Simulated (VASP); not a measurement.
Method: PBE GGA, VASP's PBE PAW potentials (set 64) (plane waves; VASP 6.6.1).

A VASP calculation is set up with these files.

File KPOINTS:
```
kpoints
0
gamma
 9 9 1
```

INCAR:
```
GGA=PE
LORBIT=11   ! lm-projected
ENCUT=400
LMAXMIX=6
NELM=100
NELMIN=4
ISMEAR=1   ! Methfessel-Paxton
IDIPOL=3
ALGO=Normal   ! blocked Davidson
EDIFF=1E-6   ! SCF stop (eV)
LWAVE=.False.
LDIPOL=.True.
LVHAR=.True.
LASPH=.True.   ! aspherical one-centre terms
PREC=Normal
SIGMA=0.1
DIPOL=0.5 0.5 0.5
LREAL=.False.   ! projection in real space or not
LCHARG=.False.
SYSTEM=Au(100) slab
```

POSCAR:
```
Au(100) slab
1
    2.9382408867     0.0000000000     0.0000000000
    0.0000000000     2.9382408867     0.0000000000
    0.0000000000     0.0000000000    31.8980354119
Au
8
Direct
  1.0000000000   0.5000000000   0.2724852978
  0.5000000000   0.0000000000   0.3367457253
  0.0000000000   0.5000000000   0.4021902943
  0.5000000000   1.0000000000   0.4673210340
  0.0000000000   0.5000000000   0.5326789660
  0.5000000000   1.0000000000   0.5978097057
  0.0000000000   0.5000000000   0.6632542747
  0.5000000000   1.0000000000   0.7275147022
```

POTCAR, in this order: Au (PBE.64 set). Program: vasp_std. Read from the step before: WAVECAR.

Unless said otherwise, spin-orbit coupling is left out, though it shifts the bands of the heavy elements here.

Estimate the energy per atom (σ→0), band gap (on the k-mesh).

- energy per atom (σ→0): -3111 meV/atom
- band gap (on the k-mesh): none (metal, semimetal or under 0.01 eV)

**OSZICAR**
```
       N       E                     dE             d eps       ncg     rms          rms(c)
DAV:   1    -0.248892378284E+02   -0.24889E+02   -0.30109E-04  1700   0.133E-01    0.255E-02
DAV:   2    -0.248892679065E+02   -0.30078E-04   -0.14274E-03  1904   0.314E-01    0.429E-02
DAV:   3    -0.248891947325E+02    0.73174E-04   -0.40799E-04  1852   0.173E-01    0.457E-03
DAV:   4    -0.248891946407E+02    0.91836E-07   -0.68714E-06  1568   0.167E-02
   1 F= -.24889195E+02 E0= -.24888535E+02  d E =-.197849E-02
```

The cell is a thin slab with vacuum, built from Au (fcc): (100) face.
